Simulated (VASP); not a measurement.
# Sr3SbP (Pm-3m) in VASP: further runs

Sr3SbP is run at these levels: r2SCAN; tasks: relaxation of cell and atoms.

All numbers are computed with VASP 6.6.1; they aren't measurements. Logs are shortened: lines on timing, memory, paths and dates and some standing lists are left out, and cuts for length are marked.

## Step 1: The cell of the first run

The structure is cubic, space group Pm-3m (No. 221). The conventional cell has a = 5.728 Å, b = 5.728 Å, c = 5.728 Å, α = 90.00°, β = 90.00°, γ = 90.00°. Within 5.3 Å of Sb (site symmetry m-3m) lie 12 Sr at 4.05 Å and 8 P at 4.96 Å. Within 3.8 Å of P (site symmetry m-3m) lie 6 Sr at 2.86 Å. Within 3.8 Å of Sr (site symmetry 4/mmm) lie 2 P at 2.86 Å.

## Step 2: Relaxation of cell and atoms, r2SCAN

POSCAR reads:

```
Sr3SbP
1.0
    5.7282498907      0.0000000000      0.0000000000
    0.0000000000      5.7282498907      0.0000000000
    0.0000000000      0.0000000000      5.7282498907
Sb P Sr
1 1 3
Direct
    0.0000000000      0.0000000000      0.0000000000
    0.5000000000      0.5000000000      0.5000000000
    0.5000000000      0.5000000000      0.0000000000
    0.0000000000      0.5000000000      0.5000000000
    0.5000000000      0.0000000000      0.5000000000
```

INCAR.step1 reads:

```
PREC = Accurate
ENCUT = 600
ISMEAR = -1
SIGMA = 0.01
LREAL = F
LASPH = T
NELM = 100
GGA = PE
ALGO = Normal
EDIFF = 1E-4
LWAVE = T
LCHARG = F
```

INCAR.step2 reads:

```
PREC = Accurate
ENCUT = 600
EDIFF = 1E-6
ISMEAR = -1
SIGMA = 0.01
LREAL = F
LASPH = T
NELM = 100
ALGO = Normal
ISIF = 3
LWAVE = F
LCHARG = F
METAGGA = R2SCAN
LMIXTAU = T
IBRION = 2
NSW = 60
EDIFFG = -0.03
ISTART = 1
```

KPOINTS reads:

```
regular mesh
0
Gamma
  3 3 3
```

Potentials or basis: VASP PAW PBE potentials, release 64 (Sb, P, Sr_sv).

On the command line:

```sh
$ cat potpaw_PBE.64/Sb/POTCAR potpaw_PBE.64/P/POTCAR potpaw_PBE.64/Sr_sv/POTCAR > POTCAR
$ cp INCAR.step1 INCAR
$ mpirun -np 1 vasp_std > vasp.out
$ cp INCAR.step2 INCAR
$ mpirun -np 1 vasp_std > vasp.out
```

OUTCAR:

```text
PREC = Accurate
   ENCUT = 600
   EDIFF = 1E-6
   ISMEAR = -1
   LREAL = F
   LASPH = T
   NELM = 100
   ISIF = 3
   METAGGA = R2SCAN
   IBRION = 2
   NSW = 60
   EDIFFG = -0.03
   ISTART = 1

 ion  position               nearest neighbor table
   1  0.000  0.000  0.000-   3 4.05   4 4.05   5 4.05   4 4.05   5 4.05   3 4.05   4 4.05   4 4.05
                             3 4.05   5 4.05   5 4.05   3 4.05
   2  0.500  0.500  0.500-   3 2.86   4 2.86   5 2.86   3 2.86   5 2.86   4 2.86
   3  0.500  0.500  0.000-   2 2.86   2 2.86   4 4.05   5 4.05   1 4.05   4 4.05   5 4.05   1 4.05
                             5 4.05   5 4.05   1 4.05   4 4.05   4 4.05   1 4.05
   4  0.000  0.500  0.500-   2 2.86   2 2.86   3 4.05   5 4.05   1 4.05   3 4.05   1 4.05   5 4.05
                             1 4.05   1 4.05   3 4.05   5 4.05   3 4.05   5 4.05
   5  0.500  0.000  0.500-   2 2.86   2 2.86   3 4.05   4 4.05   1 4.05   3 4.05   1 4.05   3 4.05
                             4 4.05   3 4.05   1 4.05   4 4.05   1 4.05   4 4.05

  LATTYP: Found a simple cubic cell.
 ALAT       =     5.7282498907

  Lattice vectors:

 A1 = (   5.7282498907,   0.0000000000,   0.0000000000)
 A2 = (   0.0000000000,   5.7282498907,   0.0000000000)
 A3 = (   0.0000000000,   0.0000000000,   5.7282498907)

Analysis of symmetry for initial positions (statically):
=====================================================================
 Subroutine PRICEL returns:
 Original cell was already a primitive cell.

 Routine SETGRP: Setting up the symmetry group for a
 simple cubic supercell.

 Subroutine GETGRP returns: Found 48 space group operations
 (whereof 48 operations were pure point group operations)
 out of a pool of 48 trial point group operations.

The static configuration has the point symmetry O_h .

Analysis of symmetry for dynamics (positions and initial velocities):
=====================================================================
 Subroutine PRICEL returns:
 Original cell was already a primitive cell.

 Routine SETGRP: Setting up the symmetry group for a
 simple cubic supercell.

 Subroutine GETGRP returns: Found 48 space group operations
 (whereof 48 operations were pure point group operations)
 out of a pool of 48 trial point group operations.

The dynamic configuration has the point symmetry O_h .

 Subroutine INISYM returns: Found 48 space group operations
 (whereof 48 operations are pure point group operations),
 and found     1 'primitive' translations

----------------------------------------------------------------------------------------

                                     Primitive cell

  volume of cell :     187.9602

  direct lattice vectors                    reciprocal lattice vectors
     5.728249891  0.000000000  0.000000000     0.174573390  0.000000000  0.000000000
     0.000000000  5.728249891  0.000000000     0.000000000  0.174573390  0.000000000
     0.000000000  0.000000000  5.728249891     0.000000000  0.000000000  0.174573390

  length of vectors
     5.728249891  5.728249891  5.728249891     0.174573390  0.174573390  0.174573390

  position of ions in fractional coordinates (direct lattice)
     0.000000000  0.000000000  0.000000000
     0.500000000  0.500000000  0.500000000
     0.500000000  0.500000000  0.000000000
     0.000000000  0.500000000  0.500000000
     0.500000000  0.000000000  0.500000000

  ion indices of the primitive-cell ions
   primitive index   ion index
                 1           1
                 2           2
                 3           3
                 4           4
                 5           5

----------------------------------------------------------------------------------------

 KPOINTS: regular mesh

Automatic generation of k-mesh.
 Grid dimensions read from file:
 generate k-points for:    3    3    3

 Generating k-lattice:

  Cartesian coordinates                     Fractional coordinates (reciprocal lattice)
     0.058191130  0.000000000  0.000000000     0.333333333  0.000000000  0.000000000
     0.000000000  0.058191130  0.000000000     0.000000000  0.333333333  0.000000000
     0.000000000  0.000000000  0.058191130     0.000000000  0.000000000  0.333333333

  Length of vectors
     0.058191130  0.058191130  0.058191130

  Shift w.r.t. Gamma in fractional coordinates (k-lattice)
     0.000000000  0.000000000  0.000000000

 Subroutine IBZKPT returns following result:
 ===========================================

 Found      4 irreducible k-points:

 Following reciprocal coordinates:
            Coordinates               Weight
  0.000000  0.000000  0.000000      1.000000
  0.333333  0.000000  0.000000      6.000000
  0.333333  0.333333  0.000000     12.000000
  0.333333  0.333333  0.333333      8.000000
   k-points           NKPTS =      4   k-points in BZ     NKDIM =      4   number of bands    NBANDS=     24
   number of dos      NEDOS =    301   number of ions     NIONS =      5
   total plane-waves  NPLWV = 110592
   dimension x,y,z NGX =    48 NGY =   48 NGZ =   48
   dimension x,y,z NGXF=    96 NGYF=   96 NGZF=   96
   ions per type =               1   1   3
   NGX,Y,Z   is equivalent  to a cutoff of  13.93, 13.93, 13.93 a.u.
   NGXF,Y,Z  is equivalent  to a cutoff of  27.86, 27.86, 27.86 a.u.
 SYSTEM =  unknown system
   PREC   = accura    normal or accurate (medium, high low for compatibility)
   ISTART =      1    job   : 0-new  1-cont  2-samecut
   ICHARG =      0    charge: 1-file 2-atom 10-const
   ISPIN  =      1    spin polarized calculation?
   LNONCOLLINEAR =      F non collinear calculations
   LSORBIT =      F    spin-orbit coupling
   LASPH  =      T    aspherical Exc in radial PAW
   ENCUT  =  600.0 eV  44.10 Ry    6.64 a.u.  11.44 11.44 11.44*2*pi/ulx,y,z
   NELM   =    100;   NELMIN=  2; NELMDL=  0     # of ELM steps
   EDIFF  = 0.1E-05   stopping-criterion for ELM
   LREAL  =      F    real-space projection
   EDIFFG = -.3E-01   stopping-criterion for IOM
   NSW    =     60    number of steps for IOM
   IBRION =      2    ionic relax: 0-MD 1-quasi-New 2-CG
   NFREE  =      1    steps in history (QN), initial steepest desc. (CG)
   ISIF   =      3    stress and relaxation
   ISYM   =      2    0-nonsym 1-usesym 2-fastsym
   POTIM  = 0.5000    time-step for ionic-motion
   TEBEG  =    0.0;   TEEND  =   0.0 temperature during run
   PSTRESS=    0.0 pullay stress
   NELECT =      40.0000    total number of electrons
   NUPDOWN=      -1.0000    fix difference up-down
   EMIN   =  10.00;   EMAX   =-10.00  energy-range for DOS
   EFERMI =   0.00;   METHOD = LEGACY
   ISMEAR =    -1;   SIGMA  =   0.01  broadening in eV -4-tet -1-fermi 0-gaus
   EFERMI_NEDOS =   21; number of points for ismear=-14 and -15
   IALGO  =     38    algorithm
   IMIX   =      4    mixing-type and parameters
     AMIX     =   0.40;   BMIX     =  1.00
     AMIX_MAG =   1.60;   BMIX_MAG =  1.00
  volume/ion in A,a.u.               =      37.59       253.68
  Fermi-wavevector in a.u.,A,eV,Ry     =   0.977401  1.847020 12.997824  0.955313
  Thomas-Fermi vector in A             =   2.108096
   LORBIT       =      0    0 simple, 1 ext, 2 COOP (PROOUT), +10 PAW based schemes
   METAGGA = R2SCAN    functional components
   LHFCALC =     F    Hartree Fock is set to
   AEXX    =    0.0000 exact exchange contribution
   IVDW    =     0    specifies the selected vdW correction
   LEPSILON=     F    determine dielectric tensor
   LRPA    =     F    only Hartree local field effects (RPA)
 conjugate gradient relaxation of ions
 non-spin polarized calculation
  energy-cutoff  :      600.00
  volume of cell :      187.96
 maximum number of plane-waves:      6311
 NGX is ok and might be reduce to    48
   NGX = 23   NGY = 23   NGZ = 23

 number of electron      40.0000001 magnetization

 Free energy of the ion-electron system (eV)
  ---------------------------------------------------
  ext. energy  EPLUGINS =         0.00000000
  ---------------------------------------------------
  free energy    TOTEN  =       -85.52229005 eV

  energy without entropy =      -85.52229005  energy(sigma->0) =      -85.52229005

 E-fermi :   2.8136     XC(G=0):  -8.5557

 val. band max:        2.5133125127   @ k =   0.0000   0.0000   0.0000
 cond. band min:       3.3962648762   @ k =   0.0000   0.0000   0.0000
 fundamental gap:      0.8829523635
 Fermi energy:         2.8135530325

 k-point     1 :       0.0000    0.0000    0.0000
  band No.  band energies     occupation
      1     -34.4026      2.00000
      2     -34.3704      2.00000
      3     -34.3704      2.00000
      4     -15.9404      2.00000
      5     -15.9404      2.00000
      6     -15.9404      2.00000
[... 16 lines left out ...]
     23       3.5831      0.00000
     24       3.9180      0.00000

 k-point     2 :       0.3333    0.0000    0.0000
  band No.  band energies     occupation
      1     -34.3958      2.00000
      2     -34.3771      2.00000
      3     -34.3704      2.00000
      4     -15.9099      2.00000
      5     -15.9099      2.00000
      6     -15.9013      2.00000
[... 16 lines left out ...]
     23       4.1955      0.00000
     24       5.2144      0.00000

 k-point     3 :       0.3333    0.3333    0.0000
  band No.  band energies     occupation
      1     -34.3901      2.00000
      2     -34.3782      2.00000
      3     -34.3746      2.00000
      4     -15.9433      2.00000
      5     -15.8957      2.00000
      6     -15.8795      2.00000
[... 16 lines left out ...]
     23       4.8911      0.00000
     24       5.0515      0.00000

 k-point     4 :       0.3333    0.3333    0.3333
  band No.  band energies     occupation
      1     -34.3863      2.00000
      2     -34.3782      2.00000
      3     -34.3782      2.00000
      4     -16.0186      2.00000
      5     -15.9206      2.00000
      6     -15.9206      2.00000
[... 16 lines left out ...]
     23       5.0556      0.00000
     24       5.3246      0.00000

------------------------ aborting loop because EDIFF is reached ----------------------------------------

  FORCE on cell =-STRESS in cart. coord.  units (eV):
  Direction    XX          YY          ZZ          XY          YZ          ZX
  --------------------------------------------------------------------------------------
  -------------------------------------------------------------------------------------
  Total        0.0923236      0.0923236      0.0923236     -0.0000000     -0.0000000     -0.0000000
  in kB        0.7869689      0.7869689      0.7869689     -0.0000000     -0.0000000     -0.0000000
  external PRESSURE =       0.7869689 kB  Pullay stress =       0.0000000 kB

 VOLUME and BASIS-vectors are now :
 -----------------------------------------------------------------------------
  energy-cutoff  :      600.00
  volume of cell :      187.96
      direct lattice vectors                 reciprocal lattice vectors
     5.728249891  0.000000000  0.000000000     0.174573390  0.000000000  0.000000000
     0.000000000  5.728249891  0.000000000     0.000000000  0.174573390  0.000000000
     0.000000000  0.000000000  5.728249891     0.000000000  0.000000000  0.174573390

 POSITION                                       TOTAL-FORCE (eV/Angst)
 -----------------------------------------------------------------------------------
      0.00000      0.00000      0.00000         0.000000      0.000000      0.000000
      2.86412      2.86412      2.86412         0.000000      0.000000      0.000000
      2.86412      2.86412      0.00000         0.000000      0.000000      0.000000
      0.00000      2.86412      2.86412         0.000000      0.000000      0.000000
      2.86412      0.00000      2.86412         0.000000      0.000000      0.000000
 -----------------------------------------------------------------------------------
    total drift:                                0.000000      0.000000     -0.000000

  FREE ENERGIE OF THE ION-ELECTRON SYSTEM (eV)
  ---------------------------------------------------
  free  energy   TOTEN  =       -85.5222900536 eV

  energy  without entropy=      -85.5222900536  energy(sigma->0) =      -85.52229005

 reached required accuracy - stopping structural energy minimisation
```

It took 73 s on 1 thread of Intel Xeon Platinum 8488C (Sapphire Rapids), shared host; peak memory 0.37 GiB.

Results:

- Free energy: -85.5223 eV
- Pressure after relaxing: 0.1 GPa
- Band gap on the k mesh: 0.88 eV

Final structure:
```
Sb P Sr
1.0
     5.72825    0.00000    0.00000
     0.00000    5.72825    0.00000
     0.00000    0.00000    5.72825
Sb P Sr
1 1 3
Direct
  0.00000 0.00000 0.00000
  0.50000 0.50000 0.50000
  0.50000 0.50000 0.00000
  0.00000 0.50000 0.50000
  0.50000 0.00000 0.50000
```

Caveat: the relaxation stopped at its first step, so nothing moved; the PAW data sets were made with another functional, which shifts forces and pressure a little; spin-orbit coupling is left out, which moves the levels of the heavy elements.

## Step 3: Relaxation of cell and atoms, r2SCAN

This run uses another cell than the first one, of 37.82 Å³/atom.

POSCAR: that of step 2 with these lines changed.

```diff
@@ -2,5 +2,5 @@
 1.0
-    5.7282498907      0.0000000000      0.0000000000
-    0.0000000000      5.7282498907      0.0000000000
-    0.0000000000      0.0000000000      5.7282498907
+    5.7400000000      0.0000000000      0.0000000000
+    0.0000000000      5.7400000000      0.0000000000
+    0.0000000000      0.0000000000      5.7400000000
 Sb P Sr
```

INCAR.step1 is that of step 2.

INCAR.step2 is that of step 2.

KPOINTS is that of step 2.

Potentials or basis: VASP PAW PBE potentials, release 64 (Sb, P, Sr_sv).

On the command line:

```sh
$ cat potpaw_PBE.64/Sb/POTCAR potpaw_PBE.64/P/POTCAR potpaw_PBE.64/Sr_sv/POTCAR > POTCAR
$ cp INCAR.step1 INCAR
$ mpirun -np 1 vasp_std > vasp.out
$ cp INCAR.step2 INCAR
$ mpirun -np 1 vasp_std > vasp.out
```

It took 2 min on 1 thread of Intel Xeon Platinum 8488C (Sapphire Rapids), shared host; peak memory 0.38 GiB.

The run converged. Its results:

```
Free energy                           : -85.5224 eV
Relaxed volume                        : 37.65 Å³/atom
Relaxed cell                          : a = 5.731 Å, b = 5.731 Å, c = 5.731 Å, α = 90.00°, β = 90.00°, γ = 90.00°
Space group after relaxing (to 0.1 Å) : Pm-3m (No. 221)
Energy gained by relaxing             : 0.1 meV/atom
Ionic steps                           : 2
Pressure after relaxing               : 0.0 GPa
Band gap on the k mesh                : 0.88 eV
```

The path:
```csv
step,energy change (eV),largest force (eV/Å),pressure (GPa),volume (Å³)
1,0.0000,0.0000,-0.13,189.12
2,-0.0003,0.0000,0.02,188.27
```

Final structure:
```xyz
5
Lattice="5.7314 0.0000 0.0000 0.0000 5.7314 0.0000 0.0000 0.0000 5.7314" Properties=species:S:1:pos:R:3 pbc="T T T"
Sb    0.0000    0.0000    0.0000
P     2.8657    2.8657    2.8657
Sr    2.8657    2.8657    0.0000
Sr    0.0000    2.8657    2.8657
Sr    2.8657    0.0000    2.8657
```

Levels at points of the mesh, in eV from the valence-band top:
```tsv
k point	band 18	band 19	band 20	band 21	band 22	band 23
(0.00, 0.00, 0.00)	0.00	0.00	0.00	0.88	1.07	1.07
```

Caveat: the PAW data sets were made with another functional, which shifts forces and pressure a little; spin-orbit coupling is left out, which moves the levels of the heavy elements.
